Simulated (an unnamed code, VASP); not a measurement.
# PtS2 in two plane-wave programs, part 2 of 2

Aim: how closely do two programs agree when they are given the same cell, functional and k mesh? Of the first pair: The structure shown is the start of the unnamed-code relaxation below; VASP solves that cell, so the two are compared at the walk's first step.

VASP 6.6.1 and the unnamed code.

So far. Step 3 (VASP: single point, PBE, start cell, pair 1): The run ends at a pressure of -2.12 GPa, with forces up to 1.6 eV/Å. Step 6 (VASP: single point, PBE, relaxed cell, pair 2): The run ends at a pressure of -0.06 GPa, with forces up to 0.037 eV/Å.

### 8. The unnamed code: relaxation, PBE

Level of this step: the unnamed code beside VASP: Kohn-Sham DFT, plane waves, PBE (unnamed code).

The two programs are compared at the cell with which this relaxation starts, whose forces are those of its first step.

The structure compared here is the start of the unnamed-code relaxation; VASP solves that cell, so the two are compared at the walk's first step.

The input, input.yaml:

```yaml
crystal:
  lattice:
    - [3.4631482744, 0.0, 0.0]
    - [-1.7315741372, 2.9991743827, 0.0]
    - [0.0, 0.0, 30.0]
  atoms:
    - { symbol: Pt, position: [0.3333333333, 0.6666666667, 0.3333333333] }
    - { symbol: S, position: [0.6666666667, 0.3333333333, 0.3803046162] }
    - { symbol: S, position: [0.6666666667, 0.3333333333, 0.2863620505] }
  periodic: [true, true, false]
kpoints:
  mp_grid: { grid: [15, 15, 1] }
hamiltonian:
  xc: pbe
  pseudopotentials: { kind: paw, paw: { folder: soft_1 } }
scf:
  occupations: { method: gaussian, width: 0.1 }
output:
  forces: true
  stress: true
  eigenvalues: true
  write_density: true
  write_potential: true
  elf: true
  volumetric_format: npy
relax:
  adjacent_minimum: "off"
  f_tol: 0.005
  max_steps: 80
  cell: { stress_2d_tol: 0.02 }
```

The run is started by

```
> dft run input.yaml --threads 4 --pin off --max-ram 16384MiB --backend cpu --events-out ev --progress --plain --runs-dir out
```

Numbers of over 12 decimals in the logs are rounded to 6 here.

Output:

```text
[...]
Crystal: 3 atoms, lattice volume = 311.598 Å³
Basis set: ecut = 420 eV, 6071 PW (Γ), exchange–correlation on 48×48×432 points (8 copies of the dense FFT grid, shifted against one another)
Bands: 19, of which v1, the nominal top of the filled ones, is band 15 counted from 1 (14 counted from 0)
Symmetry: 12 space group operations
[...]
--- Relaxed structure (4 steps of the walk, 4 accepted, 1 SCFs on fresh bases) ---
[...]
cell:  # Å, volume = 315.3843 Å³
    - [3.484128, 0, 0.0]
    - [-1.742064, 3.017343, 0.0]
    - [0.0, 0.0, 30.0]
  atoms:
    - { symbol: Pt, position: [0.333333, 0.666667, 0.333333] }
    - { symbol: S, position: [0.666667, 0.333333, 0.379677] }
    - { symbol: S, position: [0.666667, 0.333333, 0.286989] }
[key lines of the parts left out:]
SCF converged after 6 iterations
Free energy (F): -14328.153563 eV
Fermi energy:    -5.207573 eV
P = ½ c Tr σ = 0.0029 N/m
```

It took 28 s on 4 threads of Arm Neoverse V1, shared host; peak memory 0.63 GiB.

### 9. VASP: single point, PBE, start cell, pair 3

The same cell, functional, mesh and smearing now go to VASP, with its own data sets.

The input, INCAR:

```
SYSTEM = PtS2
PREC = Accurate
ENCUT = 400
EDIFF = 1E-06
NELM = 120
ISMEAR = 0
SIGMA = 0.1
LREAL = .FALSE.
ALGO = Normal
GGA = PE
NBANDS = 17
LASPH = .TRUE.
LORBIT = 11
LWAVE = .FALSE.
LCHARG = .FALSE.
ISIF = 2
LDIPOL = .TRUE.
IDIPOL = 3
DIPOL = 0.5 0.5 0.333
LVHAR = .TRUE.
GGA_COMPAT = .FALSE.
NELMDL = -8
KPAR = 2
```

The input, POSCAR:

```
PtS2
1.0
    3.4631480000      0.0000000000      0.0000000000
   -1.7315740000      2.9991740000      0.0000000000
    0.0000000000      0.0000000000     30.0000000000
Pt S
1 2
Direct
    0.3333334445      0.6666668890      0.3333333333
    0.6666667222      0.3333334445      0.3803046000
    0.6666667222      0.3333334445      0.2863620667
```

The input, KPOINTS:

```
Automatic mesh
0
Gamma
15 15 1
0 0 0
```

The projector-augmented-wave data sets are Pt and S (PBE family, release 64).

The run is started by

```
> mpirun -np 2 vasp_std
```

Output:

```text
[... set-up lines as in an earlier step ...]
 entering main loop
       N       E                     dE             d eps       ncg     rms          rms(c)
DAV:   1     0.164335017083E+03    0.16434E+03   -0.62180E+03   918   0.747E+02
DAV:   2     0.358840478509E+01   -0.16075E+03   -0.15288E+03  1554   0.158E+02
DAV:   3    -0.143437558782E+02   -0.17932E+02   -0.17730E+02  1119   0.670E+01
DAV:   4    -0.147110283152E+02   -0.36727E+00   -0.36421E+00  1245   0.112E+01
[...]
DAV:  15    -0.136618070648E+02    0.51265E-05   -0.14641E-04  1196   0.937E-02    0.778E-02
DAV:  16    -0.136617982548E+02    0.88099E-05   -0.37785E-05  1250   0.441E-02    0.390E-02
DAV:  17    -0.136617974182E+02    0.83663E-06   -0.43669E-06  1187   0.113E-02
   1 F= -.13661797E+02 E0= -.13655829E+02  d E =-.119369E-01
```

Parts of OUTCAR (step 9):

```text
  Total        0.0125032      0.0125032     -0.3057944      0.0000000      0.0000000      0.0000000
  in kB        0.0642892      0.0642892     -1.5723389      0.0000000      0.0000000      0.0000000
  external PRESSURE =      -0.4812535 kB  Pullay stress =       0.0000000 kB

 POSITION                                       TOTAL-FORCE (eV/Angst)
 -----------------------------------------------------------------------------------
      0.00000      1.99945     10.00000        -0.000000     -0.000000     -0.000000
      1.73157      0.99973     11.40914         0.000000      0.000000     -0.104652
      1.73157      0.99973      8.59086         0.000000      0.000000      0.104652
 -----------------------------------------------------------------------------------
    total drift:                                0.000000     -0.000471      0.000173

  FREE ENERGIE OF THE ION-ELECTRON SYSTEM (eV)
  ---------------------------------------------------
  free  energy   TOTEN  =       -13.6617974182 eV

  energy  without entropy=      -13.6498605172  energy(sigma->0) =      -13.65582897

[... 3 further parts left out ...]
[key lines of the parts left out:]
E-fermi :  -3.0656
```

The run ends at a pressure of -0.05 GPa, with forces up to 0.10 eV/Å.

### 10. Side by side

What differs besides the data sets and the points named for the pairs above, as far as they apply: the data sets hold 30 valence electrons in the unnamed code (on its PAW soft_1 files) and 22 in VASP; the cutoff is 420 eV in the unnamed code and 400 eV in VASP. Total energies have different zeros and are not compared.

Forces (eV/Å; atoms numbered as in POSCAR):

| atom | unnamed code x, y, z | VASP x, y, z |
| --- | --- | --- |
| Pt1 | 0.000, 0.000, 0.000 | 0.000, 0.000, 0.000 |
| S2 | 0.000, 0.000, -0.066 | 0.000, 0.000, -0.105 |
| S3 | 0.000, 0.000, 0.066 | 0.000, 0.000, 0.105 |

The forces differ by 18 meV/Å r.m.s., which is 37.3 % of the r.m.s. force of 0.049 eV/Å (both taken over all components). Where the cell holds vacuum, a pressure given here is an average over it and none of the material.

### 11. What came out

```
r.m.s. force difference (single point, PBE, start cell, pair 1)   : 1.5 % of the r.m.s. force
r.m.s. force difference (single point, PBE, relaxed cell, pair 2) : 18 meV/Å
r.m.s. force difference (single point, PBE, start cell, pair 3)   : 18 meV/Å
```

The r.m.s. force difference is 18 meV/Å (single point, PBE, start cell, pair 3), beyond the 12 meV/Å picked in this series as the mark of a large difference. The data sets hold unlike numbers of valence electrons (30 in the unnamed code and 22 in VASP), so part of the differences may come from the potentials. What causes the difference of the single point, PBE, relaxed cell, pair 2 pair stays open here. What causes the difference of the single point, PBE, start cell, pair 3 pair stays open here. 3 further pairs of this series are not shown here. How closely two codes agree says nothing of how well the functional describes the real material.

[Lines on the potential files, build, host, timing and source positions are cut from VASP's logs without a mark.]

[Logs are printed without paths, hosts, clocks, repeated set-up lines and the standing remarks that a program may print on its own settings, such as how far it seeks lower states.]

[Hosts, paths, dates, database ids (printed as entryN), source tags and the programs' standing remarks are cut or masked in the printed files.]

[VASP runs that did not converge can be left out without a line of their own.]
